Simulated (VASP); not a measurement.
VASP input:

### INCAR
```
SYSTEM = TaC
PREC = Accurate
ENCUT = 520
EDIFF = 1E-3
NELM = 100
ALGO = Normal
LREAL = .FALSE.
LASPH = .TRUE.
ISMEAR = 1
SIGMA = 0.1
GGA = PE
LMAXMIX = 6
LWAVE = .FALSE.
LCHARG = .FALSE.
ISIF = 3
IBRION = 2
NSW = 40
EDIFFG = -0.001
```

File POSCAR:
```
TaC
1
    0.0000000000     2.2746000000     2.2746000000
    2.2746000000     0.0000000000     2.2746000000
    2.2746000000     2.2746000000     0.0000000000
Ta C
1 1
Direct
 -0.0153873208   0.0153873208   0.0373692078
  0.5000000000   0.5000000000   0.5000000000
```

**KPOINTS**
```
Automatic mesh
0
Gamma
10 10 10
0 0 0
```

POTCAR, in this order: Ta_pv C (PBE.64 set). Program: vasp_std.

Output

standard output:
```
...
 trial-energy change:   -0.000013  1 .order   -0.000023   -0.000021   -0.000026
 bond charge predicted
       N       E                     dE             d eps       ncg     rms          rms(c)
DAV:   1    -0.222132350107E+02   -0.15333E-03   -0.10955E-02  6285   0.145E+00    0.196E-01
DAV:   2    -0.222129729577E+02    0.26205E-03   -0.42806E-04  6966   0.263E-01
  32 F= -.22212973E+02 E0= -.22213075E+02  d E =0.671412E-04
 ZBRENT: increasing intervall
 bond charge predicted
       N       E                     dE             d eps       ncg     rms          rms(c)
DAV:   1    -0.222132408139E+02   -0.58033E-05   -0.42193E-02  6282   0.286E+00    0.391E-01
DAV:   2    -0.222121572800E+02    0.10835E-02   -0.17214E-03  6975   0.530E-01    0.150E-01
DAV:   3    -0.222118603160E+02    0.29696E-03   -0.62387E-04  7008   0.287E-01
  33 F= -.22211860E+02 E0= -.22211959E+02  d E =0.117978E-02
 ZBRENT: bracketing found
 ZBRENT: interpolating
 bond charge predicted
       N       E                     dE             d eps       ncg     rms          rms(c)
DAV:   1    -0.222139228333E+02   -0.17656E-02   -0.41463E-02  6258   0.282E+00    0.379E-01
DAV:   2    -0.222131014237E+02    0.82141E-03   -0.14614E-03  6753   0.484E-01
  34 F= -.22213101E+02 E0= -.22213204E+02  d E =-.613248E-04
 ZBRENT: interpolating
 bond charge predicted
       N       E                     dE             d eps       ncg     rms          rms(c)
DAV:   1    -0.222129228101E+02    0.10000E-02   -0.15529E-04  5002   0.117E-01    0.355E-02
DAV:   2    -0.222129017025E+02    0.21108E-04   -0.33094E-05  3192   0.678E-02
  35 F= -.22212902E+02 E0= -.22213004E+02  d E =0.138396E-03
 ZBRENT: accuracy reached
 bond charge predicted
       N       E                     dE             d eps       ncg     rms          rms(c)
DAV:   1    -0.222129232287E+02   -0.41867E-06   -0.52548E-05  3171   0.106E-01    0.160E-02
DAV:   2    -0.222129202516E+02    0.29771E-05   -0.50118E-06  3132   0.297E-02
  36 F= -.22212920E+02 E0= -.22213023E+02  d E =-.185491E-04
 ZBRENT: can't locate minimum, use default step
 trial-energy change:   -0.000019  1 .order   -0.000030   -0.000034   -0.000027
 bond charge predicted
       N       E                     dE             d eps       ncg     rms          rms(c)
DAV:   1    -0.222130061097E+02   -0.82881E-04   -0.82060E-04  6348   0.405E-01    0.535E-02
DAV:   2    -0.222129855651E+02    0.20545E-04   -0.29588E-05  3162   0.719E-02
  37 F= -.22212986E+02 E0= -.22213089E+02  d E =-.838625E-04
 ZBRENT: increasing intervall
 bond charge predicted
       N       E                     dE             d eps       ncg     rms          rms(c)
DAV:   1    -0.222131510050E+02   -0.14490E-03   -0.31911E-03  6300   0.798E-01    0.110E-01
DAV:   2    -0.222130672579E+02    0.83747E-04   -0.12056E-04  3837   0.145E-01
  38 F= -.22213067E+02 E0= -.22213171E+02  d E =-.165555E-03
 ZBRENT: increasing intervall
 bond charge predicted
       N       E                     dE             d eps       ncg     rms          rms(c)
DAV:   1    -0.222133718014E+02   -0.22080E-03   -0.12735E-02  6228   0.159E+00    0.220E-01
DAV:   2    -0.222130408200E+02    0.33098E-03   -0.51787E-04  6993   0.290E-01
  39 F= -.22213041E+02 E0= -.22213147E+02  d E =-.139118E-03
 ZBRENT: increasing intervall
 bond charge predicted
       N       E                     dE             d eps       ncg     rms          rms(c)
DAV:   1    -0.222135681786E+02   -0.19638E-03   -0.50798E-02  6252   0.318E+00    0.434E-01
DAV:   2    -0.222122299824E+02    0.13382E-02   -0.20862E-03  6825   0.582E-01    0.163E-01
DAV:   3    -0.222118713326E+02    0.35865E-03   -0.74935E-04  7074   0.310E-01
  40 F= -.22211871E+02 E0= -.22211982E+02  d E =0.103037E-02
 ZBRENT: bracketing found
 ZBRENT: interpolating
```

### OUTCAR
```
------------------------ aborting loop because EDIFF is reached ----------------------------------------
  FORCE on cell =-STRESS in cart. coord.  units (eV):
  Direction    XX          YY          ZZ          XY          YZ          ZX
  --------------------------------------------------------------------------------------
  Total       -0.1944295     -0.2732008     -0.2906239     -0.0000020      0.0000000      0.0000000
  in kB      -13.7796184    -19.3623021    -20.5971121     -0.0001387      0.0000000      0.0000000
  external PRESSURE =     -17.9130108 kB  Pullay stress =       0.0000000 kB
  volume of cell :       22.61
      direct lattice vectors                 reciprocal lattice vectors
    -0.000000009  2.244979391  2.245613335    -0.223003827  0.222719193  0.222656319
     2.242116638  0.000002656  2.245613335     0.223003827 -0.222719193  0.222656319
     2.242116629  2.244982046  0.000000000     0.223003300  0.222719195 -0.222656319
  FREE ENERGIE OF THE ION-ELECTRON SYSTEM (eV)
  ---------------------------------------------------
  free  energy   TOTEN  =       -22.2118713326 eV

  energy  without entropy=      -22.2122034026  energy(sigma->0) =      -22.21198202
```
(Selected blocks of OUTCAR.)

**Question.** Read the log: what went wrong, and how is it fixed?

**Answer.** The cause: EDIFF is too loose for the force threshold. Convergence was not reached. Against the sound run, the energy per atom (σ→0) rises by 0.001 eV/atom; the pressure falls by 1.80 GPa; the volume increases by 0.7 %. To mend it, set EDIFF = 1E-7.

The mended run (PBE GGA, plane waves, VASP's PBE PAW potentials (set 64)) converges, and its OSZICAR ends with
```
  12 F= -.22213048E+02 E0= -.22213153E+02  d E =-.256421E-05
```

The compound is TaC in the rock salt structure. In the starting cell atoms are displaced from their ideal sites. The electron count is odd and the run is not spin-polarised, which forces a metal.
